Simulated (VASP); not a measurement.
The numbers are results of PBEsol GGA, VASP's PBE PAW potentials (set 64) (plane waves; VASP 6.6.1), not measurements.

Input for VASP

POSCAR:
```
InN
1
    3.4645618110     0.0000000000     0.0000000000
   -1.7322809055     3.0003990645     0.0000000000
    0.0000000000     0.0000000000     5.5939233024
In N
2 2
Direct
  0.3333330000   0.6666670000   0.9980072198
  0.6666670000   0.3333330000   0.4980072198
  0.3333330000   0.6666670000   0.3769927802
  0.6666670000   0.3333330000   0.8769927802
```

**INCAR**
```
# general
SYSTEM =InN
PREC   =Accurate
ENCUT  =620
LREAL  =.False.
LASPH  =.True.

# electronic loop
EDIFF  =1E-6
NELM   =100
ALGO   =Normal
LMAXMIX=4

# smearing
ISMEAR =1
SIGMA  =0.1

# functional
GGA    =PS

# ions
IBRION =2
NSW    =40
ISIF   =3
EDIFFG =-0.02
PSTRESS=200

# output
LWAVE  =.False.
LCHARG =.False.
```

KPOINTS:
```
Automatic mesh
0
Gamma
10 10 6
0 0 0
```

POTCAR, in this order: In_d N (PBE.64 set). Program: vasp_std.

Energy and stress use the plane-wave basis of the starting cell.

Q: What does the run give for the energy per atom (σ→0), volume per atom?

A: 
The energy per atom (σ→0) is -5.697 eV/atom and the volume per atom comes out as 13.83 Å³/atom.

**OSZICAR**
```
...
   6 F= -.15882116E+02 E0= -.15882194E+02  d E =-.521071E-04
       N       E                     dE             d eps       ncg     rms          rms(c)
DAV:   1    -0.227873006713E+02    0.46588E-02   -0.55676E-03  2886   0.148E+00    0.107E-01
DAV:   2    -0.227871587026E+02    0.14197E-03   -0.50232E-04  3350   0.456E-01    0.347E-02
DAV:   3    -0.227871284890E+02    0.30214E-04   -0.75912E-05  3498   0.219E-01    0.152E-02
DAV:   4    -0.227871278995E+02    0.58948E-06   -0.15327E-05  3864   0.495E-02    0.776E-03
DAV:   5    -0.227871280597E+02   -0.16021E-06   -0.11188E-06  1390   0.128E-02
   7 F= -.15882139E+02 E0= -.15882216E+02  d E =-.750121E-04
```

InN is in the wurtzite type (P6_3mc), its stable phase at ambient pressure. This run relaxes it under an external pressure of 20 GPa, where the rocksalt phase is known to be the stable one. F and E0 in OSZICAR include the pressure–volume term; the energy per atom given above doesn't. Symmetry was kept, so distortions that lower it aren't found.
